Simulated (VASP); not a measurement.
# CuNi4P2Pd9: single point with PBE

The system is CuNi4P2Pd9.

```
CELL_PARAMETERS angstrom
6.10005 0.10123 0.06046
0.10123 6.39788 0.17737
0.06046 0.17737 5.97028
ATOMIC_POSITIONS crystal
Pd 0.71434 0.16275 0.55008
Pd 0.57468 0.54541 0.13030
Pd 0.33768 0.28926 0.36225
Pd 0.79807 0.85060 0.90120
Pd 0.47610 0.92473 0.24303
Pd 0.43456 0.24378 0.91338
Pd 0.62094 0.55339 0.65900
Pd 0.01497 0.40698 0.81896
Pd 0.14595 0.03092 0.63891
Ni 0.78809 0.20614 0.13017
Ni 0.11533 0.00361 0.10433
Ni 0.22564 0.65915 0.47525
Ni 0.94036 0.46268 0.34278
P 0.47481 0.89032 0.63124
P 0.13992 0.65337 0.11372
Cu 0.86315 0.82341 0.36449
```

* Program: VASP 6.6.1
* Task: single point
* Functional: PBE
* Potentials or basis: VASP PAW PBE potentials, release 64 (Pd, Ni, P, Cu)
* Cutoff: 520 eV
* k mesh: 1 × 1 × 1, shifted
* Occupations: fermi-dirac, width 0.05 eV
* Spin: no spin polarisation

- Pressure: 0.5 GPa
- Largest force: 1.640 eV/Å
- Band gap on the k mesh: zero (an odd number of electrons rules out a gap without spin polarisation)

Forces in eV/Å, atoms in the order of the input:
```
Pd   0.256 -0.609  0.227
Pd  -0.084  0.625  0.014
Pd  -0.896  0.706  0.062
Pd   0.220  0.119 -0.133
Pd   1.298  0.204  0.434
Pd  -0.745 -1.091 -0.769
Pd  -0.126  0.574 -0.695
Pd   0.345  0.618  0.124
Pd  -1.368 -0.092  0.901
Ni   0.400 -0.561 -0.343
Ni  -0.514  0.140 -0.586
Ni   0.474  0.217  0.428
Ni  -0.209 -0.694  0.194
P    1.021 -0.472  0.056
P    0.095 -0.001 -0.336
Cu  -0.164  0.318  0.423
```

Stress tensor (GPa, compression positive):
```
 1.32 -0.21 -2.03
-0.21  3.22 -0.57
-2.03 -0.57 -2.96
```

Levels at points of the mesh, in eV from the Fermi level:
| k point | band 71 | band 72 | band 73 | band 74 | band 75 | band 76 | band 77 | band 78 | band 79 | band 80 |
| --- | --- | --- | --- | --- | --- | --- | --- | --- | --- | --- |
| (0.25, 0.25, 0.25) | -0.40 | -0.37 | -0.32 | -0.22 | -0.17 | 0.00 | 0.14 | 0.34 | 0.73 | 0.97 |

Run time: 120 s on 1 thread of Intel(R) Xeon(R) Platinum 8488C (Sapphire Rapids), with other jobs on the host, peak memory 0.33 GiB.

Caveat: the k points lie up to 1.05 Å⁻¹ apart, too coarse for converged energies and pressures of a metal; the atoms stand as in a frame of molecular dynamics. Spin polarisation is off, so any magnetic state and its effect on volume and gap are missing.
